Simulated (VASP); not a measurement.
Level of theory: PBE GGA with D3 dispersion (Becke-Johnson damping), VASP's PBE PAW potentials (set 64) (plane waves; VASP).

VASP ran on this input.

File KPOINTS:
```
Regular mesh
0
gamma
 3 3 1
```

File POSCAR:
```
WSe2 on Sb
1
    8.6780640000     0.0000000000     0.0000000000
   -4.3390320000     7.5154240000     0.0000000000
    0.0000000000     0.0000000000    26.5067700000
Sb W Se
16 7 14
Direct
  0.0001444115   0.0011423762   0.2784585931
  0.1672619146   0.3332881811   0.3362522076
  0.3403249181   0.1705791217   0.4190137533
  0.0029612400   0.9922624627   0.4737608238
  0.0031828907   0.4999178117   0.2779524870
  0.1677743424   0.8335073497   0.3351108646
  0.3295567344   0.6659958702   0.4198708969
  0.9917423618   0.4993571279   0.4754711231
  0.4997358000   0.9974160640   0.2775008120
  0.6677348913   0.3313369372   0.3345506121
  0.8343302233   0.1637068071   0.4191652086
  0.5023451638   0.9998515420   0.4768909578
  0.4986613734   0.4977347293   0.2782164552
  0.6655067419   0.8318064363   0.3352894859
  0.8331087700   0.6650656781   0.4148777504
  0.5077443319   0.5073114513   0.4752587094
  0.4597816033   0.1580699836   0.6580716933
  0.6023218867   0.5872132714   0.6577641220
  0.7445702239   0.0166841817   0.6581898835
  0.8891141302   0.4457581577   0.6579990492
  0.0304113090   0.8732748222   0.6581728527
  0.1745950684   0.3023356499   0.6590997454
  0.3173100499   0.7310013563   0.6578570238
  0.4136877244   0.3495562087   0.7218439174
  0.4104629450   0.3471253633   0.5950502162
  0.5549064042   0.7778284809   0.7214041436
  0.5553782625   0.7782881691   0.5939958879
  0.6983559682   0.2076109766   0.7216934903
  0.6990161945   0.2083530750   0.5943009852
  0.8401729378   0.6350385873   0.7214938219
  0.8404724174   0.6356533886   0.5939070010
  0.9823830121   0.0634408042   0.7220307520
  0.9837172055   0.0659671447   0.5958313216
  0.1269081634   0.4940248897   0.7219471416
  0.1278260067   0.4915935740   0.5950761130
  0.2687452381   0.9204076419   0.7215862684
  0.2677471399   0.9204933271   0.5942408294
```

INCAR:
```
! general
SYSTEM  = WSe2 on Sb
PREC    = Normal
ENCUT   = 350   ! plane-wave cut-off (eV)
LREAL   = Auto
LASPH   = .True.   ! aspherical one-centre terms
SYMPREC = 1E-4

! electronic loop
EDIFF   = 1E-6   ! SCF stop (eV)
NELM    = 100
NELMIN  = 4
ALGO    = Normal
LMAXMIX = 6   ! l cut-off of mixed one-centre charges

! smearing
ISMEAR  = 1   ! Methfessel-Paxton
SIGMA   = 0.1   ! width (eV)

! functional
GGA     = PE   ! PBE
IVDW    = 12

! output
LWAVE   = .False.
LCHARG  = .False.
LORBIT  = 11   ! lm-projected
LVHAR   = .True.

! other
LDIPOL  = .True.
IDIPOL  = 3
DIPOL   = 0.5 0.5 0.5
```

POTCAR, in this order: Sb W Se (PBE.64 set). Program: vasp_std. Read from the step before: WAVECAR.

Output

**OSZICAR**
```
       N       E                     dE             d eps       ncg     rms          rms(c)
DAV:   1    -0.216346808604E+03   -0.21635E+03   -0.47306E-03  1932   0.211E-01    0.911E-02
DAV:   2    -0.216347042616E+03   -0.23401E-03   -0.18280E-02  2116   0.404E-01    0.122E-01
DAV:   3    -0.216345477627E+03    0.15650E-02   -0.47779E-03  2084   0.212E-01    0.126E-02
DAV:   4    -0.216345488784E+03   -0.11158E-04   -0.17654E-04  1636   0.233E-02    0.584E-03
DAV:   5    -0.216345489642E+03   -0.85763E-06   -0.17740E-05  1524   0.960E-03    0.697E-03
DAV:   6    -0.216345490533E+03   -0.89088E-06   -0.24461E-06  1132   0.287E-03
   1 F= -.23055637E+03 E0= -.23055659E+03  d E =0.647012E-03
```

File OUTCAR:
```
------------------------ aborting loop because EDIFF is reached ----------------------------------------
 Edisp (eV)  -14.21088
  FORCE on cell =-STRESS in cart. coord.  units (eV):
  Direction    XX          YY          ZZ          XY          YZ          ZX
  --------------------------------------------------------------------------------------
  Total      -7.99654    -7.95854     0.26489     0.07037    -0.00239    -0.16511
  in kB      -7.41105    -7.37583     0.24550     0.06522    -0.00222    -0.15302
  external pressure =       -4.85 kB  Pullay stress =        0.00 kB
  volume of cell :     1728.75
      direct lattice vectors                 reciprocal lattice vectors
     8.678064000  0.000000000  0.000000000     0.115233075  0.066529846  0.000000000
    -4.339032000  7.515424000  0.000000000     0.000000000  0.133059692  0.000000000
     0.000000000  0.000000000 26.506770000     0.000000000  0.000000000  0.037726211
 POSITION                                       TOTAL-FORCE (eV/Angst)
 -----------------------------------------------------------------------------------
     -0.00370      0.00859      7.38104        -0.004002     -0.002134      0.013824
      0.00536      2.50480      8.91296         0.009829      0.001015      0.010490
      2.21321      1.28197     11.10670         0.002439     -0.007676      0.006056
     -4.27976      7.45727     12.55787         0.002374     -0.000565     -0.005155
     -2.14154      3.75709      7.36762        -0.002213     -0.000040     -0.001596
     -2.16066      6.26416      8.88271         0.006279      0.001693     -0.003673
     -0.02986      5.00524     11.12942         0.014747      0.012337     -0.014369
      6.43968      3.75288     12.60320         0.001478     -0.007271     -0.014228
      0.00892      7.49600      7.35565        -0.002692      0.001053     -0.025361
      4.35696      2.49014      8.86786        -0.000730     -0.001901      0.015582
      6.53004      1.23033     11.11072        -0.004620     -0.000052     -0.007757
      0.02100      7.51431     12.64084        -0.000088     -0.010763      0.005854
      2.16773      3.74069      7.37462         0.010711     -0.010648     -0.008636
      2.16608      6.25138      8.88744        -0.011652      0.008111      0.001445
      4.34403      4.99825     10.99707         0.000600     -0.007647      0.005084
      2.20500      3.81266     12.59757        -0.012982     -0.003320     -0.001785
      3.30414      1.18796     17.44336        -0.005241      0.001751     -0.000839
      2.67905      4.41316     17.43520        -0.000685      0.002954      0.008660
      6.38903      0.12539     17.44649         0.011856      0.002974      0.008666
      5.78163      3.35006     17.44143         0.003701     -0.003729     -0.003518
     -3.52526      6.56303     17.44604        -0.011683      0.012138     -0.000694
      0.20330      2.27218     17.47061        -0.007281     -0.001125      0.014378
     -0.41820      5.49379     17.43766         0.002430     -0.000028      0.015386
      2.07327      2.62706     19.13375         0.001830     -0.001534     -0.005599
      2.05584      2.60879     15.77286        -0.018202      0.001491      0.005952
      1.44049      5.84571     19.12209        -0.001405      0.000864     -0.003723
      1.44259      5.84917     15.74491        -0.001317      0.006643     -0.000642
      5.15955      1.56028     19.12976        -0.000106      0.002859     -0.016346
      5.16206      1.56586     15.75300         0.008053     -0.007568      0.007338
      4.53562      4.77258     19.12447        -0.003637      0.000149     -0.012475
      4.53555      4.77720     15.74256         0.011221      0.005258      0.005351
      8.24991      0.47678     19.13870         0.009470     -0.006217      0.015267
      8.25053      0.49577     15.79356        -0.012020      0.012312      0.002909
     -1.04227      3.71281     19.13649         0.002574     -0.003942     -0.007070
     -1.02376      3.69453     15.77355         0.011268     -0.005570     -0.001624
     -1.66149      6.91725     19.12692        -0.001638     -0.002265     -0.012911
     -1.67052      6.91790     15.75140        -0.008664      0.010393      0.005756
 -----------------------------------------------------------------------------------
    total drift:                                0.078411      0.009193     -0.013675
  FREE ENERGIE OF THE ION-ELECTRON SYSTEM (eV)
  ---------------------------------------------------
  free  energy   TOTEN  =      -230.5563710222 eV

  energy  without entropy=     -230.5570180345  energy(sigma->0) =     -230.55658669

 total charge

# of ion       s       p       d       tot
------------------------------------------
    1        1.218   1.148   0.021   2.387
    2        1.207   1.143   0.037   2.386
    3        1.208   1.138   0.036   2.383
    4        1.225   1.148   0.023   2.397
    5        1.218   1.148   0.021   2.387
    6        1.207   1.143   0.037   2.386
    7        1.208   1.138   0.036   2.383
    8        1.224   1.144   0.023   2.391
    9        1.218   1.150   0.021   2.389
   10        1.207   1.142   0.037   2.386
   11        1.208   1.138   0.036   2.382
   12        1.224   1.142   0.023   2.390
   13        1.218   1.148   0.021   2.388
   14        1.207   1.143   0.037   2.387
   15        1.206   1.149   0.040   2.395
   16        1.224   1.144   0.023   2.391
   17        0.537   0.622   4.202   5.360
   18        0.535   0.620   4.200   5.355
   19        0.538   0.623   4.204   5.365
   20        0.535   0.620   4.201   5.357
   21        0.537   0.621   4.202   5.360
   22        0.540   0.625   4.212   5.377
   23        0.537   0.622   4.201   5.360
   24        1.475   2.350   0.068   3.894
   25        1.480   2.350   0.073   3.902
   26        1.475   2.352   0.069   3.895
   27        1.477   2.344   0.069   3.890
   28        1.475   2.351   0.068   3.894
   29        1.478   2.345   0.070   3.893
   30        1.475   2.352   0.069   3.896
   31        1.477   2.342   0.069   3.887
   32        1.475   2.349   0.068   3.892
   33        1.482   2.355   0.075   3.912
   34        1.475   2.350   0.068   3.893
   35        1.480   2.351   0.073   3.903
   36        1.475   2.351   0.068   3.894
   37        1.478   2.345   0.070   3.892
--------------------------------------------------
tot         43.864  55.545  30.871 130.280
```
(Selected blocks of OUTCAR.)

The cell is a stack of two materials on one in-plane lattice.
